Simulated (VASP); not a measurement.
VASP runs on MnSb (NiAs type) share one base input (PBE GGA, plane waves, VASP's PBE PAW potentials (set 64)) and change the settings named in each case.

**KPOINTS**
```
Automatic mesh
0
Gamma
8 8 5
0 0 0
```

**INCAR**
```
LWAVE=F
GGA=PE   ! PBE
ENCUT=400
NELM=100   ! most electronic steps
ISPIN=2   ! spin-polarised
LORBIT=10
LASPH=T   ! aspherical one-centre terms
LMAXMIX=4   ! l cut-off of mixed one-centre charges
LREAL=F   ! projection in real space or not
MAGMOM=2*3.6 2*0.0
ALGO=Normal
LCHARG=F
EDIFF=1E-6   ! SCF stop (eV)
ISIF=2   ! forces and stress, cell fixed
SIGMA=0.1
PREC=Accurate
ISMEAR=1   ! Methfessel-Paxton
SYSTEM=MnSb
```

### POSCAR
```
MnSb
1
    2.1063000000    -3.6482190000     0.0000000000
    2.1063000000     3.6482190000     0.0000000000
    0.0000000000     0.0000000000     5.9058000000
Mn Sb
2 2
Direct
  0.0000000000   0.0000000000   0.5000000000
  0.0000000000   0.0000000000   0.0000000000
  0.3333330000   0.6666670000   0.2500000000
  0.6666670000   0.3333330000   0.7500000000
```

POTCAR, in this order: Mn_pv Sb (PBE.64 set). Program: vasp_std.

| change | E(σ→0) (eV/atom) | pressure (GPa) | moment (μB) | −TS (eV) | irreducible k-points |
|---|---|---|---|---|---|
| base run | -6.5485 | -5.37 | 7.08 | -0.0004 | 30 |
| KPOINTS 1×1×1 Γ-centred mesh | -4.2389 | -10.93 | 4.00 | -0.0262 | 1 |
| KPOINTS 2×2×1 Γ-centred mesh | -6.6468 | -9.82 | 6.50 | 0.0016 | 2 |
| KPOINTS 7×7×4 Γ-centred mesh | -6.5473 | -5.92 | 6.92 | 0.0009 | 24 |
| KPOINTS 11×11×7 Γ-centred mesh | -6.5479 | -5.76 | 6.98 | 0.0013 | 64 |
| KPOINTS 14×14×9 Γ-centred mesh | -6.5470 | -5.85 | 6.95 | -0.0005 | 120 |
 The moments were started parallel, and other spin orders were not tried in this run.

The compound is MnSb in the NiAs type structure. The cell was not relaxed at this level.
